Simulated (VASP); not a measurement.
Here is a VASP 6.6.1 calculation.

INCAR

```
PREC     = Accurate       # precision mode
ENCUT    = 520            # plane-wave cutoff, eV
EDIFF    = 1E-6           # SCF threshold, eV
ISMEAR   = 0              # smearing method
SIGMA    = 0.1            # smearing width, eV
LREAL    = False          # projectors in reciprocal space
LASPH    = True           # aspherical terms in the spheres
NELM     = 100            # most SCF steps
ALGO     = Fast           # electronic algorithm
ISIF     = 2              # what is computed and relaxed
LWAVE    = False          # write WAVECAR
LCHARG   = True           # write CHGCAR
GGA      = PE             # functional
LELF     = True           # ELF
LVHAR    = True         
NBANDS   = 35             # bands
```

Contents of KPOINTS:

```
Automatic mesh
0
Gamma
  10 10 10
```

The input POSCAR:

```
SiGe2N4
1.0
   -2.6472324614      2.6472324614      2.8370409124
    2.6472324614     -2.6472324614      2.8370409124
    2.6472324614      2.6472324614     -2.8370409124
Si Ge N
1 2 4
Direct
    0.0000000000      0.0000000000      0.0000000000
    0.7500000000      0.2500000000      0.5000000000
    0.2500000000      0.7500000000      0.5000000000
    0.2343620837      0.2343620837      0.4687241673
    0.7656379163      0.7656379163      0.5312758327
    0.2343620837      0.7656379163      0.0000000000
    0.7656379163      0.2343620837      0.0000000000
```

Potentials or basis: VASP PAW PBE potentials, release 64 (Si, Ge_d, N).

Launch:

```bash
$ cat potpaw_PBE.64/Si/POTCAR potpaw_PBE.64/Ge_d/POTCAR potpaw_PBE.64/N/POTCAR > POTCAR
$ mpirun -np 1 vasp_std > vasp.out
```

What does it give for the pressure?

0.1 GPa.

Estimate the band gap on the k mesh.

none (metal or under the smearing width).

Run time: the PBE single point behind this (7 atoms in its input) took 4.3 min of wall time on one MPI rank of Intel Xeon Platinum 8259CL (Skylake/Cascade Lake). The host was shared, so the time is rough.
